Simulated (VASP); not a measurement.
Calculation: LDA (Ceperley-Alder, Perdew-Zunger), VASP's LDA PAW potentials (set 64) (plane waves; VASP).

The input files of a VASP run:

### POSCAR
```
C
1
    2.1191175153    -1.2236691757    -0.0038254151
    2.1191175153     1.2236691757    -0.0038254151
   -1.3800455813     0.0000000000     3.3049472699
C
2
Direct
  0.8333998235   0.8333998235   0.0001719610
  0.1666001765   0.1666001765   0.9998280390
```

### KPOINTS
```
K-points
0
Gamma
 11 11 7
0 0 0
```

**INCAR**
```
SYSTEM=C
PREC=Accurate; ENCUT=520; LREAL=.FALSE.
LASPH=.TRUE.
EDIFF=1E-6; NELM=100; ALGO=Normal
ISMEAR=0; SIGMA=0.05
IBRION=2; NSW=60; ISIF=3
EDIFFG=-0.01
LWAVE=.FALSE.; LCHARG=.FALSE.
```

POTCAR, in this order: C (LDA.64 set). Program: vasp_std.

Output of the run:

File OSZICAR:
```
       N       E                     dE             d eps       ncg     rms          rms(c)
DAV:   1    -0.302018011190E+01   -0.30202E+01   -0.43261E+03  3840   0.889E+02
DAV:   2    -0.214411033765E+02   -0.18421E+02   -0.17508E+02  5624   0.112E+02
DAV:   3    -0.216562982057E+02   -0.21519E+00   -0.21519E+00  4536   0.141E+01
DAV:   4    -0.216570433599E+02   -0.74515E-03   -0.74515E-03  6328   0.823E-01
DAV:   5    -0.216570436135E+02   -0.25362E-06   -0.25362E-06  4512   0.118E-02    0.665E+00
DAV:   6    -0.205627630960E+02    0.10943E+01   -0.12317E+00  4392   0.780E+00    0.378E+00
DAV:   7    -0.202260791896E+02    0.33668E+00   -0.12099E+00  4912   0.767E+00    0.103E+00
DAV:   8    -0.202249730322E+02    0.11062E-02   -0.11979E-02  4448   0.998E-01    0.101E-01
DAV:   9    -0.202247058559E+02    0.26718E-03   -0.79668E-04  5720   0.209E-01    0.504E-02
DAV:  10    -0.202247104879E+02   -0.46320E-05   -0.40383E-05  4528   0.542E-02    0.233E-02
DAV:  11    -0.202247097985E+02    0.68935E-06   -0.17793E-06  4728   0.116E-02
   1 F= -.20224710E+02 E0= -.20224710E+02  d E =-.202247E+02
```

**OUTCAR**
```
------------------------ aborting loop because EDIFF is reached ----------------------------------------
  FORCE on cell =-STRESS in cart. coord.  units (eV):
  Direction    XX          YY          ZZ          XY          YZ          ZX
  --------------------------------------------------------------------------------------
  Total        0.0152119     -0.0018602      0.0131361      0.0000000      0.0000000     -0.0048516
  in kB        1.4230137     -0.1740150      1.2288305      0.0000000      0.0000000     -0.4538483
  external PRESSURE =       0.8259431 kB  Pullay stress =       0.0000000 kB
  volume of cell :       17.13
      direct lattice vectors                 reciprocal lattice vectors
     2.119117515 -1.223669176 -0.003825415     0.236125263 -0.408607171  0.098598737
     2.119117515  1.223669176 -0.003825415     0.236125263  0.408607171  0.098598737
    -1.380045581  0.000000000  3.304947270     0.000546621  0.000000000  0.302804941
 POSITION                                       TOTAL-FORCE (eV/Angst)
 -----------------------------------------------------------------------------------
      3.53191      0.00000     -0.00581        -0.004325      0.000000     -0.000870
     -0.67372      0.00000      3.30310         0.004325      0.000000      0.000870
 -----------------------------------------------------------------------------------
    total drift:                                0.000000     -0.000000     -0.000000
  FREE ENERGIE OF THE ION-ELECTRON SYSTEM (eV)
  ---------------------------------------------------
  free  energy   TOTEN  =       -20.2247097985 eV

  energy  without entropy=      -20.2247097985  energy(sigma->0) =      -20.22470980

 reached required accuracy - stopping structural energy minimisation
```
(Selected blocks of OUTCAR.)

### OUTCAR
```
 val. band max:        4.4521765013   @ k =  -0.2727   0.3636   0.1429

 cond. band min:       5.4015403609   @ k =  -0.2727   0.3636   0.1429


 Fermi energy:         4.7360572367

 k-point     1 :       0.0000    0.0000    0.0000
  band No.  band energies     occupation
      1     -14.7952      2.00000
      2      -1.7617      2.00000
      3       1.8537      2.00000
      4       1.8541      2.00000
      5       8.7735      0.00000
      6      13.3036      0.00000
      7      13.3148      0.00000
      8      16.3447      0.00000

 k-point     2 :       0.0909   -0.0000    0.0000
  band No.  band energies     occupation
      1     -14.5936      2.00000
      2      -1.5584      2.00000
      3       1.0991      2.00000
      4       1.4507      2.00000
      5       9.0595      0.00000
      6      13.4074      0.00000
      7      14.1447      0.00000
      8      15.6555      0.00000

 k-point     3 :       0.1818   -0.0000    0.0000
  band No.  band energies     occupation
      1     -13.9915      2.00000
      2      -0.9538      2.00000
      3      -0.7682      2.00000
      4       0.5435      2.00000
      5       9.9124      0.00000
      6      13.3970      0.00000
      7      13.9037      0.00000
      8      16.3103      0.00000

 k-point     4 :       0.2727   -0.0000    0.0000
  band No.  band energies     occupation
      1     -12.9987      2.00000
      2      -3.1131      2.00000
      3      -0.4059      2.00000
      4       0.0342      2.00000
      5      11.1875      0.00000
      6      11.6307      0.00000
      7      13.2542      0.00000
      8      19.2327      0.00000

 k-point     5 :       0.3636   -0.0000    0.0000
  band No.  band energies     occupation
      1     -11.6351      2.00000
      2      -5.5252      2.00000
      3      -1.1320      2.00000
      4       1.3298      2.00000
      5       9.0773      0.00000
      6      12.8387      0.00000
      7      13.3925      0.00000
...
```

The structure comes from a computed database's C entry (C2/m); how it stands against other phases isn't given here. It was relaxed first, which changed the volume by -6 %. The start is the result of an earlier pass. The crystal is a stacking of graphite layers, a semimetal. The gap between the printed band edges is an artefact of the 11 × 11 × 7 mesh, which misses the zone corner K, near which the bands meet.
